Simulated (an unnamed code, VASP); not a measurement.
**Zr (Zr strained to the junction's net): VASP beside the unnamed code**

Wanted: the spread between two codes on one cell, functional and k mesh. The structure shown is the end of the unnamed-code relaxation below.

Main program and level: unnamed code; plane waves, with VASP 6.6.1 beside it; PBE with D3(BJ).

## Step 1: Starting point

It takes space group P6_3/mmc (No. 194, hexagonal). The conventional cell has a = 3.097 Å, b = 3.097 Å, c = 5.247 Å, α = 90.00°, β = 90.00°, γ = 120.00°. Nearest to Zr lie 12 Zr at 3.10 to 3.17 Å.

## Step 2: unnamed code: relaxation, PBE with D3(BJ)

The unnamed code runs on its default PAW (the set named soft_2) files.

This run makes the geometry at which the two programs are then compared.

input.yaml reads:

```yaml
crystal:
  lattice:
    - [3.097, 0.0, 0.0]
    - [-1.5485, 2.6820806755, 0.0]
    - [0.0, 0.0, 5.3190176471]
  atoms:
    - { symbol: Zr, position: [0.0, 0.0, 0.0] }
    - { symbol: Zr, position: [0.3333333333, 0.6666666667, 0.5] }
kpoints:
  mp_grid: { grid: [12, 12, 6] }
scf:
  occupations: { method: fermi_dirac, width: 0.1 }
  max_iter: 150
hamiltonian:
  xc: pbe
  dispersion: d3bj
relax:
  f_tol: 0.01
  max_steps: 40
  cell: { fix: [a, b, angles] }
```

Command:

```
> dft run input.yaml --threads 4 --pin off --max-ram 12288MiB --backend cpu --events-out ev --progress --plain --runs-dir out
```

Numbers of over 12 decimals in the logs are rounded to 6 here.

Log:

```text
Engine: dft, x86_64-unknown-linux-gnu
Pseudopotentials: kind: paw
Pseudopotential: Zr, paw, valence charge 12, recommended cutoff 420 eV (normal), Zr.paw
Functional definition: PBE
  parameter kappa = 0.804
  parameter beta = 0.066725
  exchange = pbe_x(kappa = kappa, mu = beta*pi^2/3)
  correlation = pbe_c(beta = beta)
Crystal: 2 atoms, lattice volume = 44.182 Å³
Basis set: ecut = 420 eV, 881 PW (Γ), exchange–correlation on 48×48×72 points (8 copies of the dense FFT grid, shifted against one another)
Bands: 16, of which v1, the nominal top of the filled ones, is band 12 counted from 1 (11 counted from 0)
Symmetry: 24 space group operations
Space group: P63/mmc (ITA 194), of the structure as read, at distance tolerance 3.5e-5 Å
k-points: 76 of 864
Non-local potential: Zr, projectors of the file, l = 0: 3, l = 1: 2, l = 2: 2, l = 3: 2
PAW form: soft (Blöchl's): semilocal exchange-correlation on the pseudo side does not see the compensation charge
PAW one-centre angular grid: Zr, 590 points (default); XC on 64 Gauss nodes
Initial density: superposition of atomic densities (neutral atoms: chi_scale 0, normalization atom), corrected by the library's trained network
Initial wavefunctions: pseudopotential atomic-orbital guess
Functional: x = pbe(κ = 0.804, μ = 0.219515), c = pbe(β = 0.066725)
SCF iter   1: F=—  HF=-8368.742396 eV  |F-HF|=—  |Δ(HF+E_count)|=         —  Δρ=2.59e-3  dr2=1.09e-3  ethr=1.77e-3  ⟨swp⟩=4.8  Hψ=5168  notcnv=0
preconditioner: auto → Kerker (q_TF=auto, 2.464 Å⁻¹)  [metal: Δε(μ)=0.013 eV  Ē_g=3.282 eV  σ=0.100 eV  W_gap=0.03  n_scr=10 (ndim 8)  ℏωp=15.8 eV  f_vac=0.000  D(μ)=2.39/eV (n_scr^D=22)]
SCF iter   2: F=—  HF=-8368.741854 eV  |F-HF|=—  |Δ(HF+E_count)|=   5.42e-4  Δρ=1.56e-3  dr2=4.61e-4  ethr=4.56e-6  ⟨swp⟩=2.7  Hψ=2701  notcnv=0
SCF iter   3: F=—  HF=-8368.742135 eV  |F-HF|=—  |Δ(HF+E_count)|=   2.81e-4  Δρ=3.00e-4  dr2=2.37e-5  ethr=1.92e-6  ⟨swp⟩=2.9  Hψ=2255  notcnv=0
SCF iter   4: F=—  HF=-8368.742154 eV  |F-HF|=—  |Δ(HF+E_count)|=   1.86e-5  Δρ=1.30e-4  dr2=4.94e-6  ethr=9.86e-8  ⟨swp⟩=2.2  Hψ=2029  notcnv=0
iter 5 did not close the SCF: its close was put off for the readings that it lacked (scf_convergence_deferred on its scf_iter line)
SCF iter   5: F=-8368.742153 eV  HF=-8368.742153 eV  |F-HF|=9.05e-9  |Δ(HF+E_count)|=   1.11e-6  Δρ=1.41e-5  dr2=5.89e-8  ethr=2.06e-8  ⟨swp⟩=2.0  Hψ=1930  notcnv=0
SCF iter   6: F=-8368.742153 eV  HF=-8368.742153 eV  |F-HF|=1.67e-9  |Δ(HF+E_count)|=   1.66e-9  Δρ=3.84e-6  dr2=3.69e-9  ethr=2.45e-10  ⟨swp⟩=2.0  Hψ=4044  notcnv=0
SCF 1 converged in 6 iterations: F = -8368.742153 eV  dr2 = 3.69e-9
  greatest PAW one-centre occupation: 0.996 electrons in one spin orbital (limit 2), on the Zr atom at site 1 (counted from 0), in its partial waves of l = 0
relax step   1: F+E_penalty+E_count = -8368.74215293 eV  Δ(F+E_penalty+E_count) = +0.000e0 eV  max|allowed force component| = 4.626e-17 eV/Å  Δτ_max = 0.0000 Å  P = +1.199 GPa  Ω = 44.182 Å³  fix = [a, b, alpha, beta, gamma]  reactions: a +2.842, b +2.842 GPa  (6 SCF iters, dr2 threshold 1.00e-7 eV, accepted)
[...]
relax step   2: F+E_penalty+E_count = -8368.74530276 eV  Δ(F+E_penalty+E_count) = -3.150e-3 eV  max|allowed force component| = 3.932e-17 eV/Å  Δτ_max = 0.0000 Å  P = +3.430 GPa  Ω = 43.301 Å³  energy of the carried Pulay correction = +1.100e-4 eV  fix = [a, b, alpha, beta, gamma]  reactions: a +4.611, b +4.611 GPa  (5 SCF iters, dr2 threshold 2.00e-7 eV, accepted)
[...]
relax step   3: F+E_penalty+E_count = -8368.74619538 eV  Δ(F+E_penalty+E_count) = -8.926e-4 eV  max|allowed force component| = 6.939e-17 eV/Å  Δτ_max = 0.0000 Å  P = +2.648 GPa  Ω = 43.599 Å³  energy of the carried Pulay correction = +7.251e-5 eV  fix = [a, b, alpha, beta, gamma]  reactions: a +4.002, b +4.002 GPa  (4 SCF iters, dr2 threshold 2.00e-7 eV, accepted)
[...]
relax step   4: F+E_penalty+E_count = -8368.74620019 eV  Δ(F+E_penalty+E_count) = -4.806e-6 eV  max|allowed force component| = 5.320e-17 eV/Å  Δτ_max = 0.0000 Å  P = +2.688 GPa  Ω = 43.584 Å³  energy of the carried Pulay correction = +7.444e-5 eV  fix = [a, b, alpha, beta, gamma]  reactions: a +4.033, b +4.033 GPa  (3 SCF iters, dr2 threshold 8.44e-9 eV, accepted)
[...]
relax step   5: F+E_penalty+E_count = -8368.74613099 eV  Δ(F+E_penalty+E_count) = +6.919e-5 eV  max|allowed force component| = 5.320e-17 eV/Å  Δτ_max = 0.0000 Å  P = +2.687 GPa  Ω = 43.584 Å³  fix = [a, b, alpha, beta, gamma]  reactions: a +4.032, b +4.032 GPa  stress off target by 3.61e-3 GPa on what of the cell is left free  SCF on the basis re-selected at this cell (its energy is not comparable with the rows above)  (4 SCF iters)
basis re-selected at this cell: Δ(F+E_penalty+E_count) = +6.919e-5 eV, ΔP = -0.001 GPa vs the last step (what re-selecting the basis moved, of the pressure what is left beyond the Pulay correction that the steps carried, after the strain that the cell walked since its last selection, with what the two solves' SCF thresholds leave and, on support functions, any second-order correction that the steps lacked; it is no m [...]
SCF converged after 4 iterations
Free energy (F): -8368.746131 eV
Harris-Foulkes:  -8368.746131 eV  (|F-HF|=0.00e0)
Internal energy: -8368.669306 eV  (E = F + TS)
E sigma→0 (E₀):  -8368.707718 eV
Entropy (-TS):   -0.076825 eV (-38.413 meV/atom)
Fermi energy:    15.053443 eV
--- Per-component energies (eV) ---
  E_band       = -165.184180
  E_kinetic    = 669.432571
  E_local      = -1192.715144  (includes V_loc(G=0)·N_el)
  E_nonlocal   = 161.825319
  E_hartree    = 370.564966
  E_xc         = -324.339457
  E_vxc        = -383.267803  (∫ρ·V_xc dr)
  E_paw        = -5908.623599  (= ΣΔE_a)
  E_vpaw       = -161.589110  (= ΣTr[D̂ρ^β])
  E_aug_tail   = 0.000050  (compensation charges beyond the density's cutoff)
  E_ewald      = -2143.681383
  E_disp       = -1.132628  (pairwise vdW)
  E_smearing   = -0.076825  (= −TS)
  E_closure    = 0.000000  (closes the sum)
  Σ components = -8368.746131   (vs F -8368.746131, Δ=0.00e0)
--- Forces (eV/Å), atoms counted from 1 ---
  atom   1  Zr    -0.00000000    -0.00000000    -0.00000000
  atom   2  Zr    -0.00000000     0.00000000     0.00000000
  max |Σ_I F_I| component: 3.70e-17 eV/Å
--- Stress (GPa, compression-positive) ---
        4.032468       0.000000      -0.000000
        0.000000       4.032468       0.000000
       -0.000000       0.000000      -0.003608
  P = ⅓ Tr σ = 2.6871 GPa (26.871 kbar)
--- Relaxed structure (4 steps of the walk, 4 accepted, 1 SCFs on fresh bases) ---
  F+E_penalty+E_count = -8368.74613099 eV   max|allowed force component| = 5.320e-17 eV/Å   (the final SCF, on the basis selected at the relaxed cell)
  cell:  # Å, volume = 43.5836 Å³
    - [3.097000, 0, 0]
    - [-1.548500, 2.682081, 0]
    - [0, 0, 5.246983]
  atoms:
    - { symbol: Zr, position: [9.251858539620035e-18, -5.08852219630634e-17, 0] }
    - { symbol: Zr, position: [0.333333, 0.666667, 0.5] }
```

Run time: 2.4 s. Hardware: 4 threads of Intel Xeon Platinum 8559C (Emerald Rapids), shared host; peak memory 0.41 GiB.

## Step 3: VASP: single point, PBE with D3(BJ)

The same cell, functional, mesh and smearing now go to VASP, with its own data sets.

Lines of VASP's logs that name or quote its potential files are left out.

INCAR reads:

```
SYSTEM = Zr
PREC = Accurate
ENCUT = 500
EDIFF = 1E-06
NELM = 120
ISMEAR = -1
SIGMA = 0.1
LREAL = .FALSE.
ALGO = Normal
GGA = PE
IVDW = 12
NBANDS = 18
LASPH = .TRUE.
LORBIT = 11
LWAVE = .FALSE.
LCHARG = .FALSE.
ISIF = 2
GGA_COMPAT = .FALSE.
```

POSCAR reads:

```
Zr
1.0
    3.0970000000      0.0000000000      0.0000000000
   -1.5485000000      2.6820806755      0.0000000000
    0.0000000000      0.0000000000      5.2469826351
Zr
2
Direct
    0.0000000000      0.0000000000      0.0000000000
    0.3333333333      0.6666666667      0.5000000000
```

KPOINTS reads:

```
Automatic mesh
0
Gamma
12 12 6
0 0 0
```

PAW data sets: Zr_sv (PBE family, release 64).

Command:

```
> mpirun -np 1 vasp_std
```

Log:

```text
[banner, memory and clock lines left out]
running    1 mpi-ranks, on    1 nodes
 distrk:  each k-point on    1 cores,    1 groups
 distr:  one band on    1 cores,    1 groups

 POSCAR found type information on POSCAR Zr
 POSCAR found :  1 types and       2 ions
 LDA part: xc-table for (Slater+PW92), standard interpolation
 POSCAR, INCAR and KPOINTS ok, starting setup
 FFT: planning ... GRIDC
 FFT: planning ... GRID_SOFT
 FFT: planning ... GRID
 WAVECAR not read
 entering main loop
       N       E                     dE             d eps       ncg     rms          rms(c)
DAV:   1     0.216446999115E+03    0.21645E+03   -0.13391E+04  2736   0.131E+03
DAV:   2    -0.396326704032E+01   -0.22041E+03   -0.21669E+03  3196   0.376E+02
DAV:   3    -0.173472858689E+02   -0.13384E+02   -0.13264E+02  4960   0.701E+01
DAV:   4    -0.175715647112E+02   -0.22428E+00   -0.22405E+00  3166   0.957E+00
DAV:   5    -0.175791401194E+02   -0.75754E-02   -0.75719E-02  4120   0.117E+00    0.162E+01
DAV:   6    -0.170656326180E+02    0.51351E+00   -0.81261E-01  2926   0.739E+00    0.671E+00
DAV:   7    -0.169741183834E+02    0.91514E-01   -0.56513E-01  4016   0.535E+00    0.111E+00
DAV:   8    -0.169810103086E+02   -0.68919E-02   -0.37459E-02  3540   0.155E+00    0.255E-01
DAV:   9    -0.169812140271E+02   -0.20372E-03   -0.12471E-03  3502   0.342E-01    0.330E-02
DAV:  10    -0.169811756312E+02    0.38396E-04   -0.34568E-05  3690   0.408E-02    0.207E-02
DAV:  11    -0.169811781230E+02   -0.24918E-05   -0.76531E-06  2982   0.320E-02    0.248E-03
DAV:  12    -0.169811780381E+02    0.84900E-07   -0.28119E-07  1652   0.380E-03
   1 F= -.18113397E+02 E0= -.18074985E+02  d E =-.768226E-01
```

From OUTCAR (step 3):

```text
ion  position               nearest neighbor table
   1  0.000  0.000  0.000-   2 3.17   2 3.17   2 3.17   2 3.17   2 3.17   2 3.17
   2  0.333  0.667  0.500-   1 3.17   1 3.17   1 3.17   1 3.17   1 3.17   1 3.17

  LATTYP: Found a hexagonal cell.
 ALAT       =     3.0970000000
 C/A-ratio  =     1.6942146061

 Subroutine GETGRP returns: Found 24 space group operations
 (whereof 12 operations were pure point group operations)

The static configuration has the point symmetry D_3h.
 The point group associated with its full space group is D_6h.

 Found     76 irreducible k-points:

   k-points           NKPTS =     76   k-points in BZ     NKDIM =     76   number of bands    NBANDS=     18

   dimension x,y,z NGX =    24 NGY =   24 NGZ =   40
   dimension x,y,z NGXF=    48 NGYF=   48 NGZF=   80

   ENCUT  =  500.0 eV  36.75 Ry    6.06 a.u.   5.65  5.65  9.57*2*pi/ulx,y,z

   NELECT =      24.0000    total number of electrons

 k-points in reciprocal lattice and weights: Automatic mesh
   0.00000000  0.00000000  0.00000000       0.001
   0.08333333  0.00000000  0.00000000       0.007
   0.16666667  0.00000000  0.00000000       0.007
   0.25000000  0.00000000  0.00000000       0.007
   0.33333333  0.00000000  0.00000000       0.007
   0.41666667  0.00000000  0.00000000       0.007
   0.50000000  0.00000000  0.00000000       0.003
   0.08333333  0.08333333  0.00000000       0.007
   0.16666667  0.08333333  0.00000000       0.014
[...]
0.33333333  0.25000000  0.50000000       0.014
   0.33333333  0.33333333  0.50000000       0.002

 average (electrostatic) potential at core
       1 -73.6376       2 -73.6376

 E-fermi :   9.6946

 k-point     1 :       0.0000    0.0000    0.0000
  band No.  band energies     occupation
    ...
      6     -16.4196      2.00000
      7     -16.3211      2.00000
      8     -16.3211      2.00000
      9       3.9885      2.00000
     10       6.5231      2.00000
     11      10.2350      0.00895
     12      10.6906      0.00009
     13      10.7292      0.00006
     14      10.7292      0.00006
     15      11.3398      0.00000
    ...

 k-point     2 :       0.0833    0.0000    0.0000
  band No.  band energies     occupation
    ...
      6     -16.4262      2.00000
      7     -16.3935      2.00000
      8     -16.3322      2.00000
      9       4.2079      2.00000
     10       6.7381      2.00000
     11      10.0615      0.04971
     12      10.3225      0.00374
     13      10.7767      0.00004
     14      10.9371      0.00001
     15      11.1381      0.00000
    ...

 k-point     3 :       0.1667    0.0000    0.0000
  band No.  band energies     occupation
    ...
      8     -16.3639      2.00000
      9       4.8159      2.00000
     10       7.2755      2.00000
     11       9.5100      1.72717
     12       9.5793      1.52013
     13      10.5655      0.00033
     14      11.2619      0.00000
     15      11.5459      0.00000
     16      11.6244      0.00000
     17      11.8679      0.00000
    ...

 Edisp (eV)   -1.13222

  Total       1.11300     1.11300     0.00489     0.00000     0.00000     0.00000
  in kB      40.91519    40.91519     0.17979     0.00000     0.00000     0.00000
  external pressure =       27.34 kB  Pullay stress =        0.00 kB

  energy-cutoff  :      500.00
  volume of cell :       43.58
      direct lattice vectors                 reciprocal lattice vectors
     3.097000000  0.000000000  0.000000000     0.322893122  0.186422431  0.000000000
    -1.548500000  2.682080675  0.000000000     0.000000000  0.372844862  0.000000000
     0.000000000  0.000000000  5.246982635     0.000000000  0.000000000  0.190585727

 POSITION                                       TOTAL-FORCE (eV/Angst)
 -----------------------------------------------------------------------------------
      0.00000      0.00000      0.00000         0.000000      0.000000      0.000000
     -0.00000      1.78805      2.62349        -0.000000     -0.000000      0.000000
 -----------------------------------------------------------------------------------
    total drift:                                0.000000     -0.000000     -0.000000

  FREE ENERGIE OF THE ION-ELECTRON SYSTEM (eV)
  ---------------------------------------------------
  free  energy   TOTEN  =       -18.1133966115 eV

  energy  without entropy=      -18.0365740151  energy(sigma->0) =      -18.07498531

 total charge
# of ion       s       p       d       tot
------------------------------------------
    1        2.243   5.958   1.715   9.917
    2        2.243   5.958   1.715   9.917
--------------------------------------------------
tot          4.486  11.916   3.431  19.834

[... 3 further parts left out ...]
```

Dispersion corrections of this kind ignore metallic screening and tend to overbind metals.

## Step 4: Differences

Known differences besides the potentials themselves: the cutoff is 420 eV in the unnamed code and 500 eV in VASP; the unnamed code's pressure holds a Pulay correction, VASP's none. Total energies have different zeros and are not compared.

The two programs side by side:

```csv
quantity,unnamed code,VASP,difference
pressure (GPa),2.69,2.73,-0.05
```

## Step 5: What came out

| Quantity | Value |
| --- | --- |
| difference in pressure (single point, PBE with D3(BJ)) | -0.047 GPa |

What this shows: The difference in pressure is -0.047 GPa (single point, PBE with D3(BJ)), within the 1 GPa picked in this series as the mark of a large difference. Such differences can come from data sets, numerical settings and the points named under the comparisons, not from the functional's error against experiment.

[Lines on the potential files, build, host, timing and source positions are cut from VASP's logs without a mark.]

[Logs are printed without paths, hosts, clocks, repeated set-up lines and the standing remarks that a program may print on its own settings, such as how far it seeks lower states.]

[Hosts, paths, dates, database ids (printed as entryN), source tags and the programs' standing remarks are cut or masked in the printed files.]

[VASP runs that did not converge can be left out without a line of their own.]
